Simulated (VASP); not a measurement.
Computed with HSEsol screened hybrid, VASP's PBE PAW potentials (set 64) (plane waves; VASP).

Input for VASP

### KPOINTS
```
kpoints
0
gamma
 6 6 6
```

### INCAR
```
SYSTEM  =  CdTe
PREC  =  Accurate; ENCUT  =  520; LREAL  =  .False.
LASPH  =  .True.; ISYM  =  3
EDIFF  =  1E-6; NELM  =  60; ALGO  =  Normal
LMAXMIX  =  4
ISMEAR  =  0; SIGMA  =  0.05
GGA  =  PS; LHFCALC  =  .True.; AEXX  =  0.25
HFSCREEN  =  0.2; PRECFOCK  =  Fast
ISIF  =  2
LWAVE  =  .False.; LCHARG  =  .False.
```

KPOINTS_OPT:
```
named points and PBE's band edges
8
Reciprocal
  0.000000   0.000000   0.000000 1 ! GAMMA
 -0.500000  -0.500000   0.000000 1 ! X
  0.000000   0.000000   0.500000 1 ! L
 -0.500000  -0.250000   0.250000 1 ! W
 -0.375000   0.000000   0.375000 1 ! K
 -0.375000  -0.375000   0.250000 1 ! U
 -0.026790   0.000000   0.026790 1 ! near an edge
 -0.035710  -0.035710   0.000000 1 ! near an edge
```

**POSCAR**
```
CdTe
1
    0.0000000000     3.3124350059     3.3124350059
    3.3124350059     0.0000000000     3.3124350059
    3.3124350059     3.3124350059     0.0000000000
Cd Te
1 1
Direct
  0.0000000000   0.0000000000   0.0000000000
  0.2500000000   0.2500000000   0.2500000000
```

POTCAR, in this order: Cd Te (PBE.64 set). Program: vasp_std. Read from the step before: WAVECAR.

Output of the run:

**OSZICAR**
```
       N       E                     dE             d eps       ncg     rms          rms(c)
DAV:   1    -0.647753150282E+01   -0.64775E+01   -0.10335E+00   416   0.794E+00    0.882E+00
DAV:   2    -0.648542235408E+01   -0.78909E-02   -0.37415E-02   499   0.229E+00    0.574E+00
DAV:   3    -0.648497980350E+01    0.44255E-03   -0.17095E-03   586   0.481E-01    0.354E+00
DAV:   4    -0.648478074401E+01    0.19906E-03   -0.13780E-04   479   0.130E-01    0.211E+00
DAV:   5    -0.648472319311E+01    0.57551E-04   -0.44650E-05   451   0.600E-02    0.126E+00
DAV:   6    -0.648470830163E+01    0.14891E-04   -0.11650E-05   461   0.312E-02    0.754E-01
DAV:   7    -0.648470411759E+01    0.41840E-05   -0.22189E-06   401   0.150E-02    0.451E-01
DAV:   8    -0.648470298114E+01    0.11364E-05   -0.84212E-07   253   0.890E-03    0.269E-01
DAV:   9    -0.648470334985E+01   -0.36870E-06   -0.38703E-07   248   0.564E-03
   1 F= -.64847033E+01 E0= -.64847033E+01  d E =-.130589E-15
       N       E                     dE             ncg
```

**OUTCAR**
```
------------------------ aborting loop because EDIFF is reached ----------------------------------------
  FORCE on cell =-STRESS in cart. coord.  units (eV):
  Direction    XX          YY          ZZ          XY          YZ          ZX
  --------------------------------------------------------------------------------------
  Total       -1.1625813     -1.1625813     -1.1625813      0.0000000     -0.0000000      0.0000000
  in kB      -25.6248793    -25.6248793    -25.6248793      0.0000000     -0.0000000      0.0000000
  external PRESSURE =     -25.6248793 kB  Pullay stress =       0.0000000 kB
  volume of cell :       72.69
      direct lattice vectors                 reciprocal lattice vectors
     0.000000000  3.312435006  3.312435006    -0.150946358  0.150946358  0.150946358
     3.312435006  0.000000000  3.312435006     0.150946358 -0.150946358  0.150946358
     3.312435006  3.312435006  0.000000000     0.150946358  0.150946358 -0.150946358
  FREE ENERGIE OF THE ION-ELECTRON SYSTEM (eV)
  ---------------------------------------------------
  free  energy   TOTEN  =        -6.4847033498 eV

  energy  without entropy=       -6.4847033498  energy(sigma->0) =       -6.48470335

  exchange ACFDT corr.  =         0.00000000  see jH, gK, PRB 81, 115126
```
(Selected blocks of OUTCAR.)

The compound is CdTe in the zinc blende structure. The cell was relaxed with PBE first, which changed the volume by +7 % from a generated starting cell. It was not relaxed with HSEsol, so a pressure remains.
